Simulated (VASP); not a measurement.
# BBrCl₂, self-consistent run: which settings are enough?

BBrCl₂, molecule in box, 4 atoms in the cell. PBE with D2; PAW potentials Cl, B, Br (PBE set). VASP 6.6.1.

Wanted: energy within 2 meV/atom; pressure within 0.1 GPa.

POSCAR:
```
BBrCl2
1.0
   11.0000000000      0.0000000000      0.0000000000
    0.0000000000     12.0000000000      0.0000000000
    0.0000000000      0.0000000000     12.0000000000
Cl B Br
2 1 1
Direct
    0.5734636400      0.5859208300      0.6152666700
    0.5609363600      0.3904875000      0.4589000000
    0.5239272700      0.5272458300      0.4912083300
    0.4289000000      0.6130125000      0.3904000000
```

## Inputs of the D2 term

| Inputs of the D2 term | Energy less reference (meV/atom) | Pressure (GPa) | SCF iterations | Time (s) |
|---|---|---|---|---|
| default | 0.0 | 0.05 | 25 | 138 |
| VDW_RADIUS = 15 | 0.1 | 0.05 | 25 | 131 |
| VDW_RADIUS = 25 | 0.0 | 0.05 | 25 | 131 |
| VDW_RADIUS = 80 | 0.0 | 0.05 | 25 | 132 |
| VDW_S6 = 0.6 | 1.8 | 0.05 | 25 | 132 |
| VDW_D = 15.0 | -3.9 | 0.04 | 25 | 132 |
| VDW_D = 30.0 | 4.1 | 0.05 | 25 | 132 |
| VDW_C6 = 5.070 3.130 12.470, VDW_R0 = 1.639 1.485 1.749 | 0.0 | 0.05 | 25 | 132 |
| VDW_C6 = 6.084 3.756 14.964, VDW_R0 = 1.639 1.485 1.749 | -1.8 | 0.05 | 25 | 132 |
| VDW_C6 = 4.056 2.504 9.976, VDW_R0 = 1.639 1.485 1.749 | 1.8 | 0.05 | 25 | 132 |
| LVDW_ONECELL = .TRUE. .TRUE. .TRUE. | 0.0 | 0.05 | 25 | 133 |

## Question

For each series: keep the first row unless others stay within half of the tolerance and take at least 30 % less time, and then take the fastest.

## Answer

- inputs of the D2 term: default

## The input

INCAR:
```
SYSTEM = BBrCl2
ALGO = Normal
EDIFF = 1E-7
ENCUT = 520
ISIF = 2
ISMEAR = 0
IVDW = 1
LASPH = .True.
LCHARG = .False.
LREAL = .False.
LWAVE = .False.
NELM = 100
PREC = Accurate
SIGMA = 0.02
```

KPOINTS:
```
k-points
0
Gamma
  1 1 1
```

Commands:
```
cat potpaw_PBE.64/Cl/POTCAR potpaw_PBE.64/B/POTCAR potpaw_PBE.64/Br/POTCAR > POTCAR
mpirun -np 1 vasp_std > vasp.out
```

The chosen input took VASP 6.6.1 138 s on 1 core (Intel Xeon Platinum 8259CL @ 2.50GHz (Skylake/Cascade Lake)), a shared host.
